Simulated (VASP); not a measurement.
# ZnGeAs2 (P1) in VASP: notebook

The runs below take ZnGeAs2 through single point, with r2SCAN.

Everything below comes from runs of VASP 6.6.1. Logs are shortened: lines on timing, memory, paths and dates and some standing lists are left out, and cuts for length are marked.

### 1 The cell of the first run

The typed cell holds 16 atoms: a = 7.974 Å, b = 7.974 Å, c = 5.679 Å, α = 90.00°, β = 90.00°, γ = 90.00°.

### 2 Single point, r2SCAN

POSCAR reads:

```
ZnGeAs2
1.0
    7.9736527125      0.0000000000      0.0000000000
    0.0000000000      7.9736527125      0.0000000000
    0.0000000000      0.0000000000      5.6785713029
Zn As Ge
4 8 4
Direct
    0.0010621230     -0.0004358103     -0.0029836730
    0.0006473821      0.5021085247     -0.0009593962
    0.5002319694     -0.0030635897     -0.0026191447
    0.5018501739      0.4982282454     -0.0012452076
   -0.0003501532      0.2501235095      0.2421359047
    0.2499169542     -0.0015646530      0.7565980545
   -0.0006275668      0.7486612742      0.2434476783
    0.2491790239      0.4999877903      0.7600566709
    0.4996263499      0.2520595105      0.2422961563
    0.7509943330      0.0004128597      0.7551075387
    0.4998404299      0.7515555563      0.2473523577
    0.7481142226      0.5003497323      0.7557499538
    0.2479285305      0.2503261770      0.5007986777
    0.2508161657      0.7494536338      0.5024221495
    0.7502979144      0.2497425047      0.5016753067
    0.7509549533      0.7516889958      0.4993007658
```

INCAR.step1 reads:

```
SYSTEM = ZnGeAs2
  PREC = Accurate
  ENCUT = 520
  ISMEAR = -1
  SIGMA = 0.02
  LREAL = Auto
  LASPH = .True.
  NELM = 60
  NBANDS = 86
  GGA = PE
  ALGO = Normal
  EDIFF = 1E-4
  LWAVE = .True.
  LCHARG = .False.
```

INCAR.step2 reads:

```
SYSTEM = ZnGeAs2
  PREC = Accurate
  ENCUT = 520
  EDIFF = 1E-7
  ISMEAR = -1
  SIGMA = 0.02
  LREAL = Auto
  LASPH = .True.
  NELM = 60
  ALGO = Normal
  ISIF = 2
  LWAVE = .False.
  LCHARG = .False.
  METAGGA = R2SCAN
  LMIXTAU = .True.
  NBANDS = 86
  ISTART = 1
```

KPOINTS reads:

```
regular mesh
0
Gamma
  2 2 2
  0 0 0
```

Potentials or basis: VASP PAW PBE potentials, release 64 (Zn, As, Ge_d).

The run is started by

```console
$ cat potpaw_PBE.64/Zn/POTCAR potpaw_PBE.64/As/POTCAR potpaw_PBE.64/Ge_d/POTCAR > POTCAR
$ cp INCAR.step1 INCAR
$ mpirun -np 1 vasp_std > vasp.out
$ cp INCAR.step2 INCAR
$ mpirun -np 1 vasp_std > vasp.out
```

OUTCAR:

```text
SYSTEM = ZnGeAs2
   PREC = Accurate
   ENCUT = 520
   EDIFF = 1E-7
   ISMEAR = -1
   LREAL = Auto
   LASPH = .True.
   NELM = 60
   ISIF = 2
   METAGGA = R2SCAN
   ISTART = 1

 ion  position               nearest neighbor table
   1  0.001  1.000  0.997-   6 2.41  10 2.42   5 2.43   7 2.44
   2  0.001  0.502  0.999-   8 2.40   7 2.41   5 2.44  12 2.44
   3  0.500  0.997  0.997-  11 2.42   6 2.42  10 2.43   9 2.46
   4  0.502  0.498  0.999-  12 2.40   9 2.40   8 2.43  11 2.46
   5  1.000  0.250  0.242-   1 2.43   2 2.44  13 2.47  15 2.47
   6  0.250  0.998  0.757-   1 2.41   3 2.42  14 2.45  13 2.48
[... 8 lines left out ...]
  15  0.750  0.250  0.502-  10 2.45  12 2.46   5 2.47   9 2.48
  16  0.751  0.752  0.499-   7 2.46  10 2.46  11 2.46  12 2.48

  LATTYP: Found a simple tetragonal cell.
 ALAT       =     7.9736527125
 C/A-ratio  =     0.7121668710

  Lattice vectors:

 A1 = (   7.9736527125,   0.0000000000,   0.0000000000)
 A2 = (   0.0000000000,   7.9736527125,   0.0000000000)
 A3 = (   0.0000000000,   0.0000000000,   5.6785713029)

Analysis of symmetry for initial positions (statically):
=====================================================================
 Subroutine PRICEL returns:
 Original cell was already a primitive cell.

 Routine SETGRP: Setting up the symmetry group for a
 simple tetragonal supercell.

 Subroutine GETGRP returns: Found  1 space group operations
 (whereof  1 operations were pure point group operations)
 out of a pool of 16 trial point group operations.

The static configuration has the point symmetry C_1 .

Analysis of symmetry for dynamics (positions and initial velocities):
=====================================================================
 Subroutine PRICEL returns:
 Original cell was already a primitive cell.

 Routine SETGRP: Setting up the symmetry group for a
 simple tetragonal supercell.

 Subroutine GETGRP returns: Found  1 space group operations
 (whereof  1 operations were pure point group operations)
 out of a pool of 16 trial point group operations.

The dynamic configuration has the point symmetry C_1 .

 Subroutine INISYM returns: Found  1 space group operations
 (whereof  1 operations are pure point group operations),
 and found     1 'primitive' translations

----------------------------------------------------------------------------------------

                                     Primitive cell

  volume of cell :     361.0387

  direct lattice vectors                    reciprocal lattice vectors
     7.973652712  0.000000000  0.000000000     0.125413037  0.000000000  0.000000000
     0.000000000  7.973652712  0.000000000     0.000000000  0.125413037  0.000000000
     0.000000000  0.000000000  5.678571303     0.000000000  0.000000000  0.176100633

  length of vectors
     7.973652712  7.973652712  5.678571303     0.125413037  0.125413037  0.176100633

  position of ions in fractional coordinates (direct lattice)
     0.001062123  0.999564190  0.997016327
     0.000647382  0.502108525  0.999040604
     0.500231969  0.996936410  0.997380855
     0.501850174  0.498228245  0.998754792
     0.999649847  0.250123509  0.242135905
     0.249916954  0.998435347  0.756598055
[... 8 lines left out ...]
     0.750297914  0.249742505  0.501675307
     0.750954953  0.751688996  0.499300766

  ion indices of the primitive-cell ions
   primitive index   ion index
                 1           1
                 2           2
                 3           3
                 4           4
                 5           5
                 6           6
[... 8 lines left out ...]
                15          15
                16          16

----------------------------------------------------------------------------------------

 KPOINTS: regular mesh

Automatic generation of k-mesh.
 Grid dimensions read from file:
 generate k-points for:    2    2    2

 Generating k-lattice:

  Cartesian coordinates                     Fractional coordinates (reciprocal lattice)
     0.062706518  0.000000000  0.000000000     0.500000000  0.000000000  0.000000000
     0.000000000  0.062706518  0.000000000     0.000000000  0.500000000  0.000000000
     0.000000000  0.000000000  0.088050316     0.000000000  0.000000000  0.500000000

  Length of vectors
     0.062706518  0.062706518  0.088050316

  Shift w.r.t. Gamma in fractional coordinates (k-lattice)
     0.000000000  0.000000000  0.000000000

 Subroutine IBZKPT returns following result:
 ===========================================

 Found      8 irreducible k-points:

 Following reciprocal coordinates:
            Coordinates               Weight
  0.000000  0.000000  0.000000      1.000000
  0.500000  0.000000  0.000000      1.000000
  0.000000  0.500000  0.000000      1.000000
  0.500000  0.500000  0.000000      1.000000
  0.000000  0.000000  0.500000      1.000000
  0.500000  0.000000  0.500000      1.000000
  0.000000  0.500000  0.500000      1.000000
  0.500000  0.500000  0.500000      1.000000
   k-points           NKPTS =      8   k-points in BZ     NKDIM =      8   number of bands    NBANDS=     86
   number of dos      NEDOS =    301   number of ions     NIONS =     16
   total plane-waves  NPLWV = 151200
   dimension x,y,z NGX =    60 NGY =   60 NGZ =   42
   dimension x,y,z NGXF=   120 NGYF=  120 NGZF=   84
   ions per type =               4   8   4
   NGX,Y,Z   is equivalent  to a cutoff of  12.51, 12.51, 12.30 a.u.
   NGXF,Y,Z  is equivalent  to a cutoff of  25.02, 25.02, 24.59 a.u.
 SYSTEM =  ZnGeAs2
   PREC   = accura    normal or accurate (medium, high low for compatibility)
   ISTART =      1    job   : 0-new  1-cont  2-samecut
   ICHARG =      0    charge: 1-file 2-atom 10-const
   ISPIN  =      1    spin polarized calculation?
   LNONCOLLINEAR =      F non collinear calculations
   LSORBIT =      F    spin-orbit coupling
   LASPH  =      T    aspherical Exc in radial PAW
   ENCUT  =  520.0 eV  38.22 Ry    6.18 a.u.  14.83 14.83 10.56*2*pi/ulx,y,z
   NELM   =     60;   NELMIN=  2; NELMDL=  0     # of ELM steps
   EDIFF  = 0.1E-06   stopping-criterion for ELM
   LREAL  =      T    real-space projection
   EDIFFG = 0.1E-05   stopping-criterion for IOM
   NSW    =      0    number of steps for IOM
   IBRION =     -1    ionic relax: 0-MD 1-quasi-New 2-CG
[... 4 lines left out ...]
   TEBEG  =    0.0;   TEEND  =   0.0 temperature during run
   PSTRESS=    0.0 pullay stress
   NELECT =     144.0000    total number of electrons
   NUPDOWN=      -1.0000    fix difference up-down
   EMIN   =  10.00;   EMAX   =-10.00  energy-range for DOS
   EFERMI =   0.00;   METHOD = LEGACY
   ISMEAR =    -1;   SIGMA  =   0.02  broadening in eV -4-tet -1-fermi 0-gaus
   EFERMI_NEDOS =   21; number of points for ismear=-14 and -15
   IALGO  =     38    algorithm
   IMIX   =      4    mixing-type and parameters
     AMIX     =   0.40;   BMIX     =  1.00
     AMIX_MAG =   1.60;   BMIX_MAG =  1.00
  volume/ion in A,a.u.               =      22.56       152.28
  Fermi-wavevector in a.u.,A,eV,Ry     =   1.205067  2.277246 19.758187  1.452186
  Thomas-Fermi vector in A             =   2.340774
   LORBIT       =      0    0 simple, 1 ext, 2 COOP (PROOUT), +10 PAW based schemes
   METAGGA = R2SCAN    functional components
   LHFCALC =     F    Hartree Fock is set to
   AEXX    =    0.0000 exact exchange contribution
   IVDW    =     0    specifies the selected vdW correction
   LEPSILON=     F    determine dielectric tensor
   LRPA    =     F    only Hartree local field effects (RPA)
 non-spin polarized calculation
  energy-cutoff  :      520.00
  volume of cell :      361.04
 maximum number of plane-waves:      9752
 NGX is ok and might be reduce to    60
   NGX = 29   NGY = 29   NGZ = 21

 number of electron     143.9999991 magnetization

 Free energy of the ion-electron system (eV)
  ---------------------------------------------------
  ext. energy  EPLUGINS =         0.00000000
  ---------------------------------------------------
  free energy    TOTEN  =      -211.55161893 eV

  energy without entropy =     -211.54078201  energy(sigma->0) =     -211.54620047

 E-fermi :   3.2802     XC(G=0): -10.1847

 val. band max:        3.2748230556   @ k =   0.0000   0.0000   0.0000
 cond. band min:       3.4095741351   @ k =   0.0000   0.0000   0.0000
 fundamental gap:      0.1347510795
 Fermi energy:         3.2802059839

 k-point     1 :       0.0000    0.0000    0.0000
  band No.  band energies     occupation
      1     -22.3775      2.00000
      2     -22.3768      2.00000
      3     -22.3722      2.00000
      4     -22.3697      2.00000
      5     -22.3664      2.00000
      6     -22.3660      2.00000
[... 76 lines left out ...]
     83       6.8576      0.00000
     84       7.5139      0.00000

 k-point     2 :       0.5000    0.0000    0.0000
  band No.  band energies     occupation
      1     -22.3768      2.00000
      2     -22.3766      2.00000
      3     -22.3722      2.00000
      4     -22.3715      2.00000
      5     -22.3661      2.00000
      6     -22.3658      2.00000
[... 76 lines left out ...]
     83       7.2092      0.00000
     84       7.2356      0.00000

 k-point     3 :       0.0000    0.5000    0.0000
  band No.  band energies     occupation
      1     -22.3775      2.00000
      2     -22.3765      2.00000
      3     -22.3708      2.00000
      4     -22.3697      2.00000
      5     -22.3684      2.00000
      6     -22.3664      2.00000
[... 76 lines left out ...]
     83       7.2077      0.00000
     84       7.2362      0.00000

 k-point     4 :       0.5000    0.5000    0.0000
  band No.  band energies     occupation
      1     -22.3767      2.00000
      2     -22.3765      2.00000
      3     -22.3714      2.00000
      4     -22.3708      2.00000
      5     -22.3683      2.00000
      6     -22.3659      2.00000
[... 76 lines left out ...]
     83       8.0298      0.00000
     84       8.0301      0.00000

 k-point     5 :       0.0000    0.0000    0.5000
  band No.  band energies     occupation
      1     -22.3776      2.00000
      2     -22.3768      2.00000
      3     -22.3723      2.00000
      4     -22.3697      2.00000
      5     -22.3665      2.00000
      6     -22.3660      2.00000
[... 76 lines left out ...]
     83       7.3949      0.00000
     84       7.4238      0.00000

 k-point     6 :       0.5000    0.0000    0.5000
  band No.  band energies     occupation
      1     -22.3768      2.00000
      2     -22.3766      2.00000
      3     -22.3723      2.00000
      4     -22.3715      2.00000
      5     -22.3662      2.00000
      6     -22.3658      2.00000
[... 76 lines left out ...]
     83       6.9940      0.00000
     84       7.0181      0.00000

 k-point     7 :       0.0000    0.5000    0.5000
  band No.  band energies     occupation
      1     -22.3776      2.00000
      2     -22.3766      2.00000
      3     -22.3708      2.00000
      4     -22.3697      2.00000
      5     -22.3684      2.00000
      6     -22.3664      2.00000
[... 76 lines left out ...]
     83       6.9785      0.00000
     84       7.0126      0.00000

 k-point     8 :       0.5000    0.5000    0.5000
  band No.  band energies     occupation
      1     -22.3767      2.00000
      2     -22.3765      2.00000
      3     -22.3715      2.00000
      4     -22.3708      2.00000
      5     -22.3683      2.00000
      6     -22.3659      2.00000
[... 76 lines left out ...]
     83       8.1566      0.00000
     84       8.1728      0.00000
 [bands above 84 left out]

------------------------ aborting loop because EDIFF is reached ----------------------------------------

  FORCE on cell =-STRESS in cart. coord.  units (eV):
  Direction    XX          YY          ZZ          XY          YZ          ZX
  --------------------------------------------------------------------------------------
  -------------------------------------------------------------------------------------
  Total        2.3678734      1.8406206      0.0280692     -0.0027406     -0.1701233     -0.4458214
  in kB       10.5078856      8.1681019      0.1245624     -0.0121618     -0.7549544     -1.9784167
  external PRESSURE =       6.2668500 kB  Pullay stress =       0.0000000 kB

 VOLUME and BASIS-vectors are now :
 -----------------------------------------------------------------------------
  energy-cutoff  :      520.00
  volume of cell :      361.04
      direct lattice vectors                 reciprocal lattice vectors
     7.973652712  0.000000000  0.000000000     0.125413037  0.000000000  0.000000000
     0.000000000  7.973652712  0.000000000     0.000000000  0.125413037  0.000000000
     0.000000000  0.000000000  5.678571303     0.000000000  0.000000000  0.176100633

 POSITION                                       TOTAL-FORCE (eV/Angst)
 -----------------------------------------------------------------------------------
      0.00847      7.97018      5.66163        -0.029849     -0.030431      0.154933
      0.00516      4.00364      5.67312        -0.167350     -0.128956      0.022673
      3.98868      7.94922      5.66370         0.028962      0.204864      0.106294
      4.00158      3.97270      5.67150        -0.103790      0.226255      0.112056
      7.97086      1.99440      1.37499        -0.065766      0.001889      0.014048
      1.99275      7.96118      4.29640         0.039594      0.122559     -0.034638
[... 8 lines left out ...]
      5.98262      1.99136      2.84880        -0.055978      0.077825     -0.225987
      5.98785      5.99371      2.83532        -0.045989     -0.125374      0.038043
 -----------------------------------------------------------------------------------
    total drift:                                0.044124      0.000240      0.007033

  FREE ENERGIE OF THE ION-ELECTRON SYSTEM (eV)
  ---------------------------------------------------
  free  energy   TOTEN  =      -211.5516189314 eV

  energy  without entropy=     -211.5407820132  energy(sigma->0) =     -211.54620047
```

Wall time 9.4 min (1 thread of Intel Xeon 6975P-C (Granite Rapids), shared host); peak memory 0.5 GiB.

What came out:

* Free energy: -211.5516 eV
* Pressure: 0.6 GPa
* Largest force: 0.333 eV/Å
* Band gap on the k mesh: zero (bands 72 and 73 overlap by 0.16 eV)

Forces on the atoms (eV/Å):
```
Zn  -0.030 -0.030  0.155
Zn  -0.167 -0.129  0.023
Zn   0.029  0.205  0.106
Zn  -0.104  0.226  0.112
As  -0.066  0.002  0.014
As   0.040  0.123 -0.035
As   0.124  0.183  0.033
As   0.096 -0.015 -0.121
As  -0.024 -0.308  0.126
As  -0.046 -0.020  0.119
As   0.011 -0.185 -0.183
As   0.224  0.065 -0.004
Ge   0.149 -0.019 -0.059
Ge  -0.133 -0.051 -0.099
Ge  -0.056  0.078 -0.226
Ge  -0.046 -0.125  0.038
```

Levels at points of the mesh, in eV from the Fermi level:
```tsv
k point	band 69	band 70	band 71	band 72	band 73	band 74	band 75	band 76
(0.00, 0.00, 0.00)	-0.53	-0.09	-0.01	0.13	0.16	0.94	1.23	1.51
(0.50, 0.00, 0.00)	-1.55	-1.54	-0.08	-0.06	1.11	1.13	1.94	1.98
(0.00, 0.50, 0.00)	-1.56	-1.54	-0.12	-0.10	1.12	1.18	1.95	1.99
(0.50, 0.50, 0.00)	-1.56	-1.54	-1.54	-1.53	1.81	1.83	1.84	1.86
(0.00, 0.00, 0.50)	-0.93	-0.91	-0.48	-0.42	-0.03	-0.02	1.31	1.60
(0.50, 0.00, 0.50)	-1.62	-1.62	-0.84	-0.81	1.33	1.34	2.25	2.28
(0.00, 0.50, 0.50)	-1.59	-1.59	-0.88	-0.88	1.34	1.38	2.26	2.30
(0.50, 0.50, 0.50)	-1.23	-1.22	-1.21	-1.19	2.28	2.32	2.32	2.35
```

Caveat: the k points lie up to 0.55 Å⁻¹ apart; the atoms stand as in a frame of molecular dynamics; semilocal functionals underestimate gaps, and a narrow one can read as zero; the PAW data sets were made with another functional, which shifts forces and pressure a little.

### 3 Single point, r2SCAN

POSCAR reads:

```
ZnGeAs2
1.0
    7.9736527125      0.0000000000      0.0000000000
    0.0000000000      7.9736527125      0.0000000000
    0.0000000000      0.0000000000      5.6785713029
Zn As Ge
4 8 4
Direct
    0.0020882525     -0.0008951983     -0.0057750442
    0.0011398791      0.5040954434     -0.0018944906
    0.5004869341     -0.0059445779     -0.0051051573
    0.5035939167      0.4966688597     -0.0023481258
   -0.0007504716      0.2502491734      0.2408593512
    0.2498657857     -0.0030337414      0.7565846708
   -0.0011585656      0.7474654609      0.2435063199
    0.2484390870      0.4999637110      0.7634075138
    0.4992371932      0.2538807587      0.2412990745
    0.7519514852      0.0008094157      0.7537660041
    0.4996919409      0.7529562945      0.2510710747
    0.7464083544      0.5007508032      0.7549205199
    0.2459740938      0.2506378284      0.5015353067
    0.2515305184      0.7488650704      0.5047456212
    0.7505542586      0.2495467349      0.5031057721
    0.7518764883      0.7532816159      0.4986410928
```

INCAR.step1 reads:

```
SYSTEM = ZnGeAs2
PREC = Accurate
ENCUT = 520
ISMEAR = -1
SIGMA = 0.02
LREAL = Auto
LASPH = .TRUE.
NELM = 80
NBANDS = 86
GGA = PE
ALGO = Normal
EDIFF = 1E-4
LWAVE = .TRUE.
LCHARG = .FALSE.
```

INCAR.step2 reads:

```
SYSTEM = ZnGeAs2
PREC = Accurate
ENCUT = 520
EDIFF = 1E-6
ISMEAR = -1
SIGMA = 0.02
LREAL = Auto
LASPH = .TRUE.
NELM = 80
ALGO = Normal
ISIF = 2
LWAVE = .FALSE.
LCHARG = .TRUE.
METAGGA = R2SCAN
LMIXTAU = .TRUE.
LELF = .TRUE.
LVHAR = .TRUE.
NBANDS = 86
ISTART = 1
```

KPOINTS reads:

```
regular mesh
0
G
  2 2 2
  0 0 0
```

Potentials or basis: VASP PAW PBE potentials, release 64 (Zn, As, Ge_d).

The run is started by

```console
$ cat potpaw_PBE.64/Zn/POTCAR potpaw_PBE.64/As/POTCAR potpaw_PBE.64/Ge_d/POTCAR > POTCAR
$ cp INCAR.step1 INCAR
$ mpirun -np 1 vasp_std > vasp.out
$ cp INCAR.step2 INCAR
$ mpirun -np 1 vasp_std > vasp.out
```

It took 9.5 min on 1 thread of Intel Xeon 6975P-C (Granite Rapids), shared host; peak memory 0.5 GiB.

The run converged. Its results:

```
Free energy            : -211.4842 eV
Pressure               : 0.7 GPa
Largest force          : 0.624 eV/Å
Band gap on the k mesh : zero (bands 72 and 73 overlap by 0.15 eV)
```

Forces in eV/Å, atoms in the order of the input:
```
Zn  -0.067 -0.059  0.300
Zn  -0.316 -0.261  0.043
Zn   0.055  0.382  0.167
Zn  -0.227  0.423  0.186
As  -0.127  0.005  0.030
As   0.080  0.234 -0.062
As   0.230  0.343  0.075
As   0.206 -0.034 -0.229
As  -0.045 -0.563  0.265
As  -0.088 -0.037  0.227
As   0.025 -0.346 -0.340
As   0.432  0.125 -0.025
Ge   0.269 -0.031 -0.110
Ge  -0.244 -0.102 -0.178
Ge  -0.100  0.152 -0.420
Ge  -0.081 -0.232  0.071
```

Stress tensor (GPa, compression positive):
```
 1.27  0.00 -0.38
 0.00  0.77 -0.11
-0.38 -0.11  0.08
```

Levels at points of the mesh, in eV from the Fermi level:
```
           k point  band 68  band 69  band 70  band 71  band 72  band 73  band 74  band 75  band 76  band 77
(0.00, 0.00, 0.00)    -0.61    -0.51    -0.09    -0.01     0.12     0.17     0.93     1.21     1.48     1.55
(0.50, 0.00, 0.00)    -1.90    -1.56    -1.54    -0.07    -0.04     1.08     1.11     1.92     1.99     2.87
(0.00, 0.50, 0.00)    -1.80    -1.56    -1.53    -0.15    -0.11     1.10     1.22     1.93     2.00     2.94
(0.50, 0.50, 0.00)    -1.90    -1.57    -1.54    -1.53    -1.51     1.78     1.83     1.83     1.89     3.04
(0.00, 0.00, 0.50)    -1.15    -0.93    -0.89    -0.51    -0.39    -0.03    -0.02     1.30     1.59     2.40
(0.50, 0.00, 0.50)    -1.73    -1.64    -1.63    -0.83    -0.77     1.31     1.33     2.22     2.29     3.50
(0.00, 0.50, 0.50)    -1.77    -1.58    -1.57    -0.91    -0.90     1.34     1.40     2.24     2.32     3.53
(0.50, 0.50, 0.50)    -1.27    -1.23    -1.21    -1.19    -1.15     2.25     2.31     2.32     2.38     2.87
```

Caveat: the k points lie up to 0.55 Å⁻¹ apart; the atoms stand as in a frame of molecular dynamics; semilocal functionals underestimate gaps, and a narrow one can read as zero; the PAW data sets were made with another functional, which shifts forces and pressure a little.

The gap in the log of VASP goes by the Fermi energy; the results here count the filled bands.